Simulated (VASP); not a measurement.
An input for the unnamed code (written as the equivalent of a VASP run, and not itself run):

Unnamed-code input:
```yaml
crystal:
  lattice:
    - [0.0000000, 3.1995038, 3.1995038]
    - [3.1995038, 0.0000000, 3.1995038]
    - [3.1995038, 3.1995038, 0.0000000]
  atoms:
    - { symbol: Ca, position: [-0.0312548, -0.0312548, 0.0312548] }
    - { symbol: Te, position: [0.5000000, 0.5000000, 0.5000000] }
kpoints:
  mp_grid: { grid: [8, 8, 8] }
hamiltonian:
  xc: pbe
  pseudopotentials: { kind: paw }
scf:
  occupations: { method: gaussian, width: 0.05 }
  max_iter: 100
output: { forces: true, stress: true, eigenvalues: true }
```

Question: Write the VASP files for the same calculation (PBE).

Answer: This is not unique; one that fits is 
File POSCAR:
```
CaTe
1
    0.0000000000     3.1995037525     3.1995037525
    3.1995037525     0.0000000000     3.1995037525
    3.1995037525     3.1995037525     0.0000000000
Ca Te
1 1
Direct
 -0.0312548469  -0.0312548469   0.0312548469
  0.5000000000   0.5000000000   0.5000000000
```

**INCAR**
```
ALGO = Normal
EDIFF = 1E-7
ENCUT = 480
GGA = PE
ISIF = 2
ISMEAR = 0
LASPH = .True.
LCHARG = .False.
LMAXMIX = 4
LREAL = .False.
LWAVE = .False.
NELM = 100
PREC = Accurate
SIGMA = 0.05
SYSTEM = CaTe
```

KPOINTS:
```
Automatic mesh
0
gamma
 8 8 8
0 0 0
```

POTCAR, in this order: Ca_sv Te (PBE.64 set). Program: vasp_std.

The two are equivalent in intent, not identical: each code has its own PAW files, so the cut-off isn't converted (ENCUT is set for VASP's; basis.ecutwfc is left out, and the unnamed code then takes the one that its files recommend); the unnamed code stops its SCF on the density residual and VASP on the energy change (EDIFF).

The compound is CaTe in the rock salt structure. This cell was strained or had an atom moved on purpose.
